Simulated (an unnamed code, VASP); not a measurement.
# W (Sigma3 (112)[1-10] symmetric tilt boundary in W): VASP beside the unnamed code

One calculation is typed for both programs; each brings its own data sets. How far apart do they land? The cell is taken from a series of runs on this material, whose earlier steps may have relaxed, scaled, displaced or heated it; both programs get it as it stands.

Method: plane waves, with VASP 6.6.1 beside it; PBE, in the unnamed code.

## Step 1: The starting structure

The cell holds 64 atoms: 64 W. Cell: a = 5.517 Å, b = 9.009 Å, c = 21.006 Å, α = 90.0°, β = 90.0°, γ = 90.0°. It derives from W. Two grains of W, one the mirror image of the other in the boundary plane, two boundaries a cell; of 6 trial joints (lateral shifts, openings, close atoms taken out) the lowest after a short relaxation with the MACE-MP-0b2 potential was kept (shift [0, 0] of the surface cell, opening 0.00 A, one of each pair under 1.66 A removed), then its atoms and the cell's length along the normal were relaxed with that potential. Lattice constants are starting values near those of PBE. The structure's axis is c.

## Step 2: unnamed code: single point, PBE

The unnamed code runs on its default PAW (the set named soft_2) files.

A single point takes one fixed geometry, so differences don't come from the geometry; what else differs is listed under the comparison.

input.yaml reads:

```yaml
crystal:
  lattice:
    - [5.51658, 0.0, 0.0]
    - [0.0, 9.00854, 0.0]
    - [0.0, 0.0, 21.00585]
  atoms:
    - { symbol: W, position: [0.3489, 0.25, 2.0e-05] }
    - { symbol: W, position: [0.17134, 0.0, 0.06372] }
    - { symbol: W, position: [0.00333, 0.25, 0.12378] }
    - { symbol: W, position: [0.33195, 0.0, 0.18816] }
    - { symbol: W, position: [0.16664, 0.25, 0.24999] }
    - { symbol: W, position: [0.00143, 0.0, 0.3118] }
    - { symbol: W, position: [0.33001, 0.25, 0.37622] }
    - { symbol: W, position: [0.16208, 0.0, 0.43626] }
    - { symbol: W, position: [0.98451, 0.25, 0.49999] }
    - { symbol: W, position: [0.17127, 0.0, 0.93628] }
    - { symbol: W, position: [0.00334, 0.25, 0.87626] }
    - { symbol: W, position: [0.33188, 0.0, 0.81186] }
    - { symbol: W, position: [0.16662, 0.25, 0.75004] }
    - { symbol: W, position: [0.00138, 0.0, 0.68821] }
    - { symbol: W, position: [0.32997, 0.25, 0.62381] }
    - { symbol: W, position: [0.16203, 0.0, 0.56375] }
    - { symbol: W, position: [0.3489, 0.75, 2.0e-05] }
    - { symbol: W, position: [0.17134, 0.5, 0.06372] }
    - { symbol: W, position: [0.00333, 0.75, 0.12378] }
    - { symbol: W, position: [0.33195, 0.5, 0.18816] }
    - { symbol: W, position: [0.16664, 0.75, 0.24999] }
    - { symbol: W, position: [0.00143, 0.5, 0.3118] }
    - { symbol: W, position: [0.33001, 0.75, 0.37622] }
    - { symbol: W, position: [0.16208, 0.5, 0.43626] }
    - { symbol: W, position: [0.98451, 0.75, 0.49999] }
    - { symbol: W, position: [0.17127, 0.5, 0.93628] }
    - { symbol: W, position: [0.00334, 0.75, 0.87626] }
    - { symbol: W, position: [0.33188, 0.5, 0.81186] }
    - { symbol: W, position: [0.16662, 0.75, 0.75004] }
    - { symbol: W, position: [0.00138, 0.5, 0.68821] }
    - { symbol: W, position: [0.32997, 0.75, 0.62381] }
    - { symbol: W, position: [0.16203, 0.5, 0.56375] }
    - { symbol: W, position: [0.8489, 0.25, 2.0e-05] }
    - { symbol: W, position: [0.67134, 0.0, 0.06372] }
    - { symbol: W, position: [0.50333, 0.25, 0.12378] }
    - { symbol: W, position: [0.83195, 0.0, 0.18816] }
    - { symbol: W, position: [0.66664, 0.25, 0.24999] }
    - { symbol: W, position: [0.50143, 0.0, 0.3118] }
    - { symbol: W, position: [0.83001, 0.25, 0.37622] }
    - { symbol: W, position: [0.66208, 0.0, 0.43626] }
    - { symbol: W, position: [0.4845, 0.25, 0.49999] }
    - { symbol: W, position: [0.67127, 0.0, 0.93628] }
    - { symbol: W, position: [0.50334, 0.25, 0.87626] }
    - { symbol: W, position: [0.83188, 0.0, 0.81186] }
    - { symbol: W, position: [0.66662, 0.25, 0.75004] }
    - { symbol: W, position: [0.50138, 0.0, 0.68821] }
    - { symbol: W, position: [0.82997, 0.25, 0.62381] }
    - { symbol: W, position: [0.66203, 0.0, 0.56375] }
    - { symbol: W, position: [0.8489, 0.75, 2.0e-05] }
    - { symbol: W, position: [0.67134, 0.5, 0.06372] }
    - { symbol: W, position: [0.50333, 0.75, 0.12378] }
    - { symbol: W, position: [0.83195, 0.5, 0.18816] }
    - { symbol: W, position: [0.66664, 0.75, 0.24999] }
    - { symbol: W, position: [0.50143, 0.5, 0.3118] }
    - { symbol: W, position: [0.83001, 0.75, 0.37622] }
    - { symbol: W, position: [0.66208, 0.5, 0.43626] }
    - { symbol: W, position: [0.48451, 0.75, 0.49999] }
    - { symbol: W, position: [0.67127, 0.5, 0.93628] }
    - { symbol: W, position: [0.50334, 0.75, 0.87626] }
    - { symbol: W, position: [0.83188, 0.5, 0.81186] }
    - { symbol: W, position: [0.66662, 0.75, 0.75004] }
    - { symbol: W, position: [0.50138, 0.5, 0.68821] }
    - { symbol: W, position: [0.82997, 0.75, 0.62381] }
    - { symbol: W, position: [0.66203, 0.5, 0.56375] }
kpoints:
  mp_grid: { grid: [4, 3, 1] }
hamiltonian:
  xc: pbe
scf:
  occupations: { method: fermi_dirac, width: 0.1 }
output:
  forces: true
```

Launch:

```sh
dft run input.yaml --threads 6 --pin off --max-ram 102400MiB --backend cuda --events-out ev --progress --plain --runs-dir out
```

Numbers of over 12 decimals in the logs are rounded to 6 here.

What it wrote:

```text
Warning: the atoms were moved onto the symmetric positions of the space group found under crystal.symmetry.tolerance 1.0e-5 (fractional; no operation is sought that the atoms, as they stand in a round, miss by more than twice it, and no atom is moved by as much as it), and the run uses the moved positions. Before a round's move an operation carried an atom to 5.52e-5 Å from where it should land, the largest such dist [...]
Engine: dft, x86_64-unknown-linux-gnu
Pseudopotentials: kind: paw
Pseudopotential: W, paw, valence charge 14, recommended cutoff 420 eV (normal), W.paw
Functional definition: PBE
  parameter kappa = 0.804
  parameter beta = 0.066725
  exchange = pbe_x(kappa = kappa, mu = beta*pi^2/3)
  correlation = pbe_c(beta = beta)
device memory: the entry about to start is reckoned to put 26.2 GiB on a device that reports 70.5 GiB free
GPU FFT provider: cuFFT
GPU libraries: cuBLAS 13.8.2, cuFFT 12.4.0, cuSOLVER 12.3.4
Crystal: 64 atoms, lattice volume = 1043.914 Å³
Basis set: ecut = 420 eV, 20375 PW (Γ), exchange–correlation on 80×128×288 points (8 copies of the dense FFT grid, shifted against one another)
Bands: 538, of which v1, the nominal top of the filled ones, is band 448 counted from 1 (447 counted from 0)
Symmetry: 8 space group operations
Space group: Pm (ITA 6), of the structure as read, at distance tolerance 1.0e-4 Å
k-points: 6 of 12 (time reversal used)
Non-local potential: W, projectors of the file, l = 0: 3, l = 1: 2, l = 2: 2, l = 3: 1
PAW form: soft (Blöchl's): semilocal exchange-correlation on the pseudo side does not see the compensation charge
PAW one-centre angular grid: W, 590 points (default); XC on 64 Gauss nodes
Initial density: superposition of atomic densities (neutral atoms: chi_scale 0, normalization atom), corrected by the library's trained network
Initial wavefunctions: pseudopotential atomic-orbital guess
GPU buffer pool allocated for 368640 grid points (all kernels)
GPU transforms: local potential and band sums: pruned to the plane-wave sphere, on 40×64×144
Functional: x = pbe(κ = 0.804, μ = 0.219515), c = pbe(β = 0.066725)
SCF iter   1: F=—  HF=-664623.928385 eV  |F-HF|=—  |Δ(HF+E_count)|=         —  Δρ=3.90e-3  dr2=2.34e-1  ethr=1.77e-3  ⟨swp⟩=4.2  Hψ=11821  notcnv=0
preconditioner: auto → Kerker (q_TF=auto, 2.660 Å⁻¹)  [metal: Δε(μ)=0.007 eV  Ē_g=4.945 eV  σ=0.100 eV  W_gap=0.02  n_scr=322 (ndim 8)  ℏωp=22.5 eV  f_vac=0.000  D(μ)=35.46/eV (n_scr^D=270)]
SCF iter   2: F=—  HF=-664623.899003 eV  |F-HF|=—  |Δ(HF+E_count)|=   2.94e-2  Δρ=2.16e-3  dr2=6.88e-2  ethr=2.61e-5  ⟨swp⟩=1.2  Hψ=3728  notcnv=0
SCF iter   3: F=—  HF=-664623.895592 eV  |F-HF|=—  |Δ(HF+E_count)|=   3.41e-3  Δρ=2.50e-4  dr2=5.79e-4  ethr=7.68e-6  ⟨swp⟩=2.0  Hψ=4237  notcnv=0
SCF iter   4: F=—  HF=-664623.890595 eV  |F-HF|=—  |Δ(HF+E_count)|=   5.00e-3  Δρ=4.21e-5  dr2=2.28e-5  ethr=6.46e-8  ⟨swp⟩=2.0  Hψ=4737  notcnv=0
SCF iter   5: F=—  HF=-664623.895403 eV  |F-HF|=—  |Δ(HF+E_count)|=   4.81e-3  Δρ=9.57e-6  dr2=1.30e-6  ethr=2.55e-9  ⟨swp⟩=2.0  Hψ=4468  notcnv=0
SCF iter   6: F=-664623.895402 eV  HF=-664623.895402 eV  |F-HF|=2.74e-8  |Δ(HF+E_count)|=   2.05e-7  Δρ=1.86e-6  dr2=4.80e-8  ethr=1.12e-11  ⟨swp⟩=4.8  Hψ=9902  notcnv=0
SCF 1 converged in 6 iterations: F = -664623.895402 eV  dr2 = 4.80e-8
  greatest PAW one-centre occupation: 1.000 electrons in one spin orbital (limit 2), on the W atom at site 60 (counted from 0), in its partial waves of l = 0
SCF converged after 6 iterations
Free energy (F): -664623.895402 eV
Harris-Foulkes:  -664623.895402 eV  (|F-HF|=2.74e-8)
Internal energy: -664622.737752 eV  (E = F + TS)
E sigma→0 (E₀):  -664623.316577 eV
Entropy (-TS):   -1.157650 eV (-18.088 meV/atom)
Fermi energy:    21.754168 eV
--- Per-component energies (eV) ---
  E_band       = -5822.484795
  E_kinetic    = 28746.562731
  E_local      = -39708.704505  (includes V_loc(G=0)·N_el)
  E_nonlocal   = 24.756611
  E_hartree    = 14182.419877
  E_xc         = -17066.339752
  E_vxc        = -15259.125449  (∫ρ·V_xc dr)
  E_paw        = -547992.834213  (= ΣΔE_a)
  E_vpaw       = -7990.808422  (= ΣTr[D̂ρ^β])
  E_aug_tail   = -0.003921  (compensation charges beyond the density's cutoff)
  E_ewald      = -102808.594582
  E_smearing   = -1.157650  (= −TS)
  E_closure    = -0.000000  (closes the sum)
  Σ components = -664623.895402   (vs F -664623.895402, Δ=0.00e0)
--- Forces (eV/Å), atoms counted from 1 ---
  atom   1  W     -0.18158274     0.00000000    -0.00136255
  atom   2  W     -0.02582993    -0.00000000     0.79159694
  atom   3  W     -0.00308324     0.00000000     0.67680820
  atom   4  W      0.10957595     0.00000000    -0.20549612
  atom   5  W      0.00208187    -0.00000000     0.00056009
  atom   6  W     -0.11158962     0.00000000     0.21130576
  atom   7  W      0.00496612     0.00000000    -0.67948427
  atom   8  W      0.02521409    -0.00000000    -0.78336623
  atom   9  W      0.17929065     0.00000000     0.00669619
  atom  10  W     -0.02534820     0.00000000    -0.78545058
  atom  11  W     -0.00626970     0.00000000    -0.68147643
  atom  12  W      0.11181119    -0.00000000     0.20409152
  atom  13  W      0.00090427    -0.00000000    -0.00196194
  atom  14  W     -0.11143994     0.00000000    -0.20856663
  atom  15  W      0.00539652     0.00000000     0.67273760
  atom  16  W      0.02590310     0.00000000     0.78336848
  atom  17  W     -0.18158274    -0.00000000    -0.00136255
  atom  18  W     -0.02582993    -0.00000000     0.79159694
  atom  19  W     -0.00308324    -0.00000000     0.67680820
  atom  20  W      0.10957595     0.00000000    -0.20549612
  atom  21  W      0.00208187     0.00000000     0.00056009
  atom  22  W     -0.11158962     0.00000000     0.21130576
  atom  23  W      0.00496612     0.00000000    -0.67948427
  atom  24  W      0.02521409    -0.00000000    -0.78336623
[...]
atom  57  W      0.17929065     0.00000000     0.00669619
  atom  58  W     -0.02534820     0.00000000    -0.78545058
  atom  59  W     -0.00626970    -0.00000000    -0.68147643
  atom  60  W      0.11181119     0.00000000     0.20409152
  atom  61  W      0.00090427    -0.00000000    -0.00196194
  atom  62  W     -0.11143994    -0.00000000    -0.20856663
  atom  63  W      0.00539652    -0.00000000     0.67273760
  atom  64  W      0.02590310     0.00000000     0.78336848
  max |Σ_I F_I| component: 1.56e-6 eV/Å
```

The job ended after 4.7 s (1 × NVIDIA H100 80GB HBM3 with 6 threads of AMD EPYC 7R13 (Zen 3), shared host; peak memory 1.2 GiB).

## Step 3: VASP: single point, PBE

The same cell, functional, mesh and smearing now go to VASP, with its own data sets.

Lines of VASP's logs that name or quote its potential files are left out.

INCAR reads:

```
SYSTEM = W
PREC = Accurate
ENCUT = 520
EDIFF = 1E-06
NELM = 120
ISMEAR = -1
SIGMA = 0.1
LREAL = Auto
ALGO = Normal
GGA = PE
NBANDS = 240
LASPH = .TRUE.
LORBIT = 11
LWAVE = .FALSE.
LCHARG = .FALSE.
ISIF = 2
GGA_COMPAT = .FALSE.
KPAR = 4
```

POSCAR reads:

```
W
1.0
    5.5165800000      0.0000000000      0.0000000000
    0.0000000000      9.0085400000      0.0000000000
    0.0000000000      0.0000000000     21.0058500000
W
64
Direct
    0.3489000000      0.2500000000      0.0000200000
    0.1713400000      0.0000000000      0.0637200000
    0.0033300000      0.2500000000      0.1237800000
    0.3319500000      0.0000000000      0.1881600000
    0.1666400000      0.2500000000      0.2499900000
    0.0014300000      0.0000000000      0.3118000000
    0.3300100000      0.2500000000      0.3762200000
    0.1620800000      0.0000000000      0.4362600000
    0.9845075000      0.2500000000      0.4999900000
    0.1712700000      0.0000000000      0.9362800000
    0.0033400000      0.2500000000      0.8762600000
    0.3318800000      0.0000000000      0.8118600000
    0.1666200000      0.2500000000      0.7500400000
    0.0013800000      0.0000000000      0.6882100000
    0.3299700000      0.2500000000      0.6238100000
    0.1620300000      0.0000000000      0.5637500000
    0.3489000000      0.7500000000      0.0000200000
    0.1713400000      0.5000000000      0.0637200000
    0.0033300000      0.7500000000      0.1237800000
    0.3319500000      0.5000000000      0.1881600000
    0.1666400000      0.7500000000      0.2499900000
    0.0014300000      0.5000000000      0.3118000000
    0.3300100000      0.7500000000      0.3762200000
    0.1620800000      0.5000000000      0.4362600000
    0.9845075000      0.7500000000      0.4999900000
    0.1712700000      0.5000000000      0.9362800000
    0.0033400000      0.7500000000      0.8762600000
    0.3318800000      0.5000000000      0.8118600000
    0.1666200000      0.7500000000      0.7500400000
    0.0013800000      0.5000000000      0.6882100000
    0.3299700000      0.7500000000      0.6238100000
    0.1620300000      0.5000000000      0.5637500000
    0.8489000000      0.2500000000      0.0000200000
    0.6713400000      0.0000000000      0.0637200000
    0.5033300000      0.2500000000      0.1237800000
    0.8319500000      0.0000000000      0.1881600000
    0.6666400000      0.2500000000      0.2499900000
    0.5014300000      0.0000000000      0.3118000000
    0.8300100000      0.2500000000      0.3762200000
    0.6620800000      0.0000000000      0.4362600000
    0.4845075000      0.2500000000      0.4999900000
    0.6712700000      0.0000000000      0.9362800000
    0.5033400000      0.2500000000      0.8762600000
    0.8318800000      0.0000000000      0.8118600000
    0.6666200000      0.2500000000      0.7500400000
    0.5013800000      0.0000000000      0.6882100000
    0.8299700000      0.2500000000      0.6238100000
    0.6620300000      0.0000000000      0.5637500000
    0.8489000000      0.7500000000      0.0000200000
    0.6713400000      0.5000000000      0.0637200000
    0.5033300000      0.7500000000      0.1237800000
    0.8319500000      0.5000000000      0.1881600000
    0.6666400000      0.7500000000      0.2499900000
    0.5014300000      0.5000000000      0.3118000000
    0.8300100000      0.7500000000      0.3762200000
    0.6620800000      0.5000000000      0.4362600000
    0.4845075000      0.7500000000      0.4999900000
    0.6712700000      0.5000000000      0.9362800000
    0.5033400000      0.7500000000      0.8762600000
    0.8318800000      0.5000000000      0.8118600000
    0.6666200000      0.7500000000      0.7500400000
    0.5013800000      0.5000000000      0.6882100000
    0.8299700000      0.7500000000      0.6238100000
    0.6620300000      0.5000000000      0.5637500000
```

KPOINTS reads:

```
Automatic mesh
0
Gamma
4 3 1
0 0 0
```

Potentials, in the order of the species: W (PBE family, release 64).

Launch:

```sh
mpirun -np 8 vasp_std
```

What it wrote:

```text
[banner, memory and clock lines left out]
running    8 mpi-ranks, on    1 nodes
[...]
|                                                                             |
|           W    W    AA    RRRRR   N    N  II  N    N   GGGG   !!!           |
|           W    W   A  A   R    R  NN   N  II  NN   N  G    G  !!!           |
|           W    W  A    A  R    R  N N  N  II  N N  N  G       !!!           |
|           W WW W  AAAAAA  RRRRR   N  N N  II  N  N N  G  GGG   !            |
|           WW  WW  A    A  R   R   N   NN  II  N   NN  G    G                |
|           W    W  A    A  R    R  N    N  II  N    N   GGGG   !!!           |
|                                                                             |
|     For optimal performance we recommend to set                             |
|       NCORE = 2 up to number-of-cores-per-socket                            |
|     NCORE specifies how many cores store one orbital (NPAR=cpu/NCORE).      |
|     This setting can greatly improve the performance of VASP for DFT.       |
|     The default, NCORE=1 might be grossly inefficient on modern             |
|     multi-core architectures or massively parallel machines. Do your        |
|     Unfortunately you need to use the default for GW and RPA                |
|     calculations (for HF NCORE is supported but not extensively tested      |
|     yet).                                                                   |
|                                                                             |

 LDA part: xc-table for (Slater+PW92), standard interpolation
 POSCAR, INCAR and KPOINTS ok, starting setup
[...]
entering main loop
       N       E                     dE             d eps       ncg     rms          rms(c)
DAV:   1     0.152586194110E+04    0.15259E+04   -0.16796E+05  2880   0.144E+03
DAV:   2    -0.581639316175E+03   -0.21075E+04   -0.19865E+04  3200   0.362E+02
DAV:   3    -0.857008331508E+03   -0.27537E+03   -0.26253E+03  4384   0.823E+01
DAV:   4    -0.871326454424E+03   -0.14318E+02   -0.13854E+02  4008   0.197E+01
[...]
DAV:  17    -0.828347041702E+03    0.10778E-04   -0.14467E-04  4080   0.286E-02    0.427E-02
DAV:  18    -0.828347042881E+03   -0.11789E-05   -0.33450E-05  4032   0.123E-02    0.393E-02
DAV:  19    -0.828347042077E+03    0.80359E-06   -0.46476E-06  2952   0.422E-03
   1 F= -.82834704E+03 E0= -.82776998E+03  d E =-.115412E+01
```

Hardware: 8 MPI ranks of AMD EPYC 7R43 (Zen 3), shared host.

OUTCAR, selected parts (step 3):

```text
  Total      -37.5371993    -32.4824101    -28.6464698      0.0000000      0.0000000      0.0057633
  in kB      -57.6113242    -49.8533372    -43.9660147      0.0000000      0.0000000      0.0088454
  external PRESSURE =     -50.4768920 kB  Pullay stress =       0.0000000 kB

 POSITION                                       TOTAL-FORCE (eV/Angst)
 -----------------------------------------------------------------------------------
      1.92473      2.25213      0.00042        -0.202835     -0.000000      0.000088
      0.94521      0.00000      1.33849        -0.020561     -0.000000      0.769426
      0.01837      2.25213      2.60010        -0.000880     -0.000000      0.639998
      1.83123      0.00000      3.95246         0.100861      0.000000     -0.183346
      0.91928      2.25213      5.25125         0.001815     -0.000000      0.002469
      0.00789      0.00000      6.54962        -0.102935      0.000000      0.190677
      1.82053      2.25213      7.90282         0.003278     -0.000000     -0.641981
      0.89413      0.00000      9.16401         0.020912     -0.000000     -0.763371
      5.43111      2.25213     10.50271         0.202421      0.000000      0.005719
      0.94482      0.00000     19.66736        -0.020254     -0.000000     -0.764404
      0.01843      2.25213     18.40659        -0.006123     -0.000000     -0.649407
      1.83084      0.00000     17.05381         0.101792      0.000000      0.183400
      0.91917      2.25213     15.75523         0.000511     -0.000000     -0.001806
      0.00761      0.00000     14.45644        -0.103647     -0.000000     -0.187258
[...]
-----------------------------------------------------------------------------------
    total drift:                               -0.018420      0.000000     -0.007741

  FREE ENERGIE OF THE ION-ELECTRON SYSTEM (eV)
  ---------------------------------------------------
  free  energy   TOTEN  =      -828.3470420771 eV

  energy  without entropy=     -827.1929256155  energy(sigma->0) =     -827.76998385

[... 1 further part left out ...]
```

The run ends at a pressure of -5.05 GPa, with forces up to 0.77 eV/Å.

## Step 4: Differences

Known differences besides the potentials themselves: the data sets hold 896 valence electrons in the unnamed code (on its default PAW (the set named soft_2) files) and 384 in VASP; the cutoff is 420 eV in the unnamed code and 520 eV in VASP (PREC = Accurate, projectors in real space). Total energies have different zeros and are not compared.

Forces on 10 of the 64 atoms, those with the largest forces and the largest differences (eV/Å; atoms numbered as in POSCAR):

| atom | unnamed code x, y, z | VASP x, y, z |
| --- | --- | --- |
| W2 | -0.026, 0.000, 0.792 | -0.021, 0.000, 0.769 |
| W7 | 0.005, 0.000, -0.679 | 0.003, 0.000, -0.642 |
| W18 | -0.026, 0.000, 0.792 | -0.021, 0.000, 0.769 |
| W23 | 0.005, 0.000, -0.679 | 0.003, 0.000, -0.642 |
| W26 | -0.025, 0.000, -0.785 | -0.020, 0.000, -0.764 |
| W34 | -0.026, 0.000, 0.792 | -0.021, 0.000, 0.769 |
| W42 | -0.025, 0.000, -0.785 | -0.020, 0.000, -0.764 |
| W50 | -0.026, 0.000, 0.792 | -0.021, 0.000, 0.769 |
| W55 | 0.005, 0.000, -0.679 | 0.003, 0.000, -0.642 |
| W58 | -0.025, 0.000, -0.785 | -0.020, 0.000, -0.764 |

The forces differ by 14 meV/Å r.m.s., which is 4.9 % of the r.m.s. force of 0.298 eV/Å (both taken over all components).

## Step 5: What came out

- r.m.s. force difference (single point, PBE): 4.9 % of the r.m.s. force

In words: The r.m.s. force difference is 4.9 % of the r.m.s. force (single point, PBE), beyond the 3 % picked in this series as the mark of a large difference. The data sets hold unlike numbers of valence electrons (896 in the unnamed code and 384 in VASP), so part of the differences may come from the potentials. What causes the difference of the single point, PBE pair stays open here. Such differences can come from data sets, numerical settings and the points named under the comparisons, not from the functional's error against experiment.

[Lines on the potential files, build, host, timing and source positions are cut from VASP's logs without a mark.]

[Logs are printed without paths, hosts, clocks, repeated set-up lines and the standing remarks that a program may print on its own settings, such as how far it seeks lower states.]

[Hosts, paths, dates, database ids (printed as entryN), source tags and the programs' standing remarks are cut or masked in the printed files.]

[VASP runs that did not converge can be left out without a line of their own.]
